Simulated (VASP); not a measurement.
Method: PBE GGA, VASP's PBE PAW potentials (set 64) (plane waves; VASP).

A VASP calculation is set up with these files.

**INCAR**
```
# general
SYSTEM  =  Al
PREC    =  Accurate
ENCUT   =  400
LREAL   =  .FALSE.
LASPH   =  .TRUE.
NBANDS  =  3

# electronic loop
EDIFF   =  1E-6
NELM    =  100
ALGO    =  Normal

# smearing
ISMEAR  =  1
SIGMA   =  0.1

# functional
GGA     =  PE

# ions
ISIF    =  2

# output
LWAVE   =  .FALSE.
LCHARG  =  .FALSE.
```

File POSCAR:
```
Al
1
    0.0000000000     2.0101560000     2.0535940000
    2.0464340000     0.0000000000     2.0535940000
    2.0464340000     2.0101560000     0.0000000000
Al
1
Direct
  0.0000000000   0.0000000000   0.0000000000
```

**KPOINTS**
```
Automatic mesh
0
Gamma
14 14 14
0 0 0
```

POTCAR, in this order: Al (PBE.64 set). Program: vasp_std.

What VASP printed:

**OUTCAR**
```
 ion  position               nearest neighbor table
   1  0.000  0.000  0.000-
  LATTYP: Found a face centered orthorhombic cell.
 ALAT       =     4.0203120000
 B/A-ratio  =     1.0180473555
 C/A-ratio  =     1.0216092681
 Subroutine PRICEL returns:
 Original cell was already a primitive cell.
 Subroutine GETGRP returns: Found  8 space group operations
The static configuration has the point symmetry D_2h.
The dynamic configuration has the point symmetry D_2h.
 Subroutine INISYM returns: Found  8 space group operations
 Subroutine IBZKPT returns following result:
 Found    428 irreducible k-points:

 Following reciprocal coordinates:
            Coordinates               Weight
  0.000000  0.000000  0.000000      1.000000
  0.071429 -0.000000  0.000000      8.000000
  0.142857 -0.000000  0.000000      8.000000
  0.214286 -0.000000  0.000000      8.000000
  0.285714 -0.000000  0.000000      8.000000
  0.357143 -0.000000  0.000000      8.000000
  0.428571 -0.000000  0.000000      8.000000
  0.500000 -0.000000  0.000000      4.000000
...
```

### OSZICAR
```
       N       E                     dE             d eps       ncg     rms          rms(c)
DAV:   1    -0.830589589971E+00   -0.83059E+00   -0.70231E+02  2997   0.413E+02
DAV:   2    -0.371340555451E+01   -0.28828E+01   -0.25545E+01  3372   0.458E+01
DAV:   3    -0.375638390341E+01   -0.42978E-01   -0.39994E-01  3477   0.623E+00
DAV:   4    -0.375666297262E+01   -0.27907E-03   -0.27888E-03  3318   0.422E-01
DAV:   5    -0.375666559654E+01   -0.26239E-05   -0.26243E-05  3414   0.313E-02    0.127E+00
DAV:   6    -0.374368403277E+01    0.12982E-01   -0.18024E-03  2982   0.528E-01    0.738E-01
DAV:   7    -0.373421757964E+01    0.94665E-02   -0.53973E-03  3219   0.851E-01    0.142E-01
DAV:   8    -0.373421391986E+01    0.36598E-05   -0.31787E-05  3345   0.904E-02    0.715E-03
DAV:   9    -0.373421239537E+01    0.15245E-05   -0.11769E-06  2976   0.115E-02    0.872E-04
DAV:  10    -0.373421197470E+01    0.42066E-06   -0.14499E-08  1731   0.174E-03
   1 F= -.37342120E+01 E0= -.37341987E+01  d E =-.399465E-04
```

### OUTCAR
```
------------------------ aborting loop because EDIFF is reached ----------------------------------------
  FORCE on cell =-STRESS in cart. coord.  units (eV):
  Direction    XX          YY          ZZ          XY          YZ          ZX
  --------------------------------------------------------------------------------------
  Total       -0.2475611     -0.1307592     -0.2496090      0.0000000      0.0000000      0.0000000
  in kB      -23.4758290    -12.3996893    -23.6700297      0.0000000      0.0000000      0.0000000
  external PRESSURE =     -19.8485160 kB  Pullay stress =       0.0000000 kB
  volume of cell :       16.90
      direct lattice vectors                 reciprocal lattice vectors
     0.000000000  2.010156000  2.053594000    -0.244327450  0.248736914  0.243475585
     2.046434000  0.000000000  2.053594000     0.244327450 -0.248736914  0.243475585
     2.046434000  2.010156000  0.000000000     0.244327450  0.248736914 -0.243475585
 POSITION                                       TOTAL-FORCE (eV/Angst)
 -----------------------------------------------------------------------------------
      0.00000      0.00000      0.00000         0.000000     -0.000000      0.000000
 -----------------------------------------------------------------------------------
    total drift:                                0.000000      0.000000     -0.000000
  FREE ENERGIE OF THE ION-ELECTRON SYSTEM (eV)
  ---------------------------------------------------
  free  energy   TOTEN  =        -3.7342119747 eV

  energy  without entropy=       -3.7341720282  energy(sigma->0) =       -3.73419866
```
(Selected blocks of OUTCAR.)

The compound is Al in the fcc structure. The cell was not relaxed at this level, and it is slightly strained from cubic to face-centred orthorhombic. The run is one of a series of settings (NBANDS = 3 against the base run), some of them coarse on purpose. VASP warned that the highest band is occupied, so more bands are needed.
